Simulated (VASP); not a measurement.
Input for VASP

**INCAR**
```
SYSTEM = Ba(CuS)2
PREC = Accurate
ENCUT = 400
EDIFF = 1E-6
NELM = 100
ALGO = Normal
LREAL = .FALSE.
LASPH = .TRUE.
ISMEAR = 0
SIGMA = 0.05
GGA = PE
LMAXMIX = 4
LWAVE = .FALSE.
LCHARG = .FALSE.
ISIF = 2
IBRION = 0
NSW = 3
TEBEG = 300
```

File POSCAR:
```
Ba(CuS)2
1
   -1.9509650000     1.9509650000     6.3250500000
    1.9509650000    -1.9509650000     6.3250500000
    1.9509650000     1.9509650000    -6.3250500000
Ba Cu S
1 2 2
Direct
  0.0000000000   0.0000000000   0.0000000000
  0.7500000000   0.2500000000   0.5000000000
  0.2500000000   0.7500000000   0.5000000000
  0.6410100000   0.6410100000   0.0000000000
  0.3589900000   0.3589900000   0.0000000000
```

File KPOINTS:
```
Automatic mesh
0
Gamma
6 6 6
0 0 0
```

POTCAR, in this order: Ba_sv Cu S (PBE.64 set). Program: vasp_std.

**Question.** What happens when VASP runs on this input?

**Answer.** There is a fault: molecular dynamics (IBRION = 0) was asked for without POTIM. VASP stops with an error: Fatal error! IBRION=0, but no entry for POTIM on file INCAR. MUST be specified! ----> I REFUSE TO CONTINUE WITH THIS SICK JOB ... BYE!!! <----



To mend it, set POTIM to the time step in fs (1 to 2 fs suits most solids). The plain static run on this cell (PBE GGA, plane waves, VASP's PBE PAW potentials (set 64)) converges, and its OSZICAR ends with
```
   1 F= -.22187989E+02 E0= -.22187989E+02  d E =-.131620E-10
```

The structure comes from a computed database's BaCu2S2 entry (I4/mmm); how it stands against other phases isn't given here. The cell was not relaxed at this level.
